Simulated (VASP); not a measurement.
These are PBE GGA, VASP's PBE PAW potentials (set 64) (plane waves; VASP) values and carry that method's errors. Each cell was relaxed at this level, without spin-orbit coupling or a dispersion correction.

Problem. Which of these comes out without a gap?
(A) MgTe, P6_3mc (186)
(B) GaSb, F-43m (216)
(C) PtSe2, P-3m1 (164)
(D) Al2O3, R-3c (167)

Solution. B, GaSb, F-43m (216). The others have gaps of 0.57 eV (PtSe2, P-3m1 (164)), 5.86 eV (Al2O3, R-3c (167)), 2.36 eV (MgTe, P6_3mc (186)). Two of these results are failures of the method. Real GaSb is a semiconductor, whose small gap PBE closes at its relaxed, too large lattice constant. Real bulk PtSe2 is a semimetal: without dispersion its layers drift apart (c = 6.06 Å, from 5.08 Å at the start), which opens a gap.
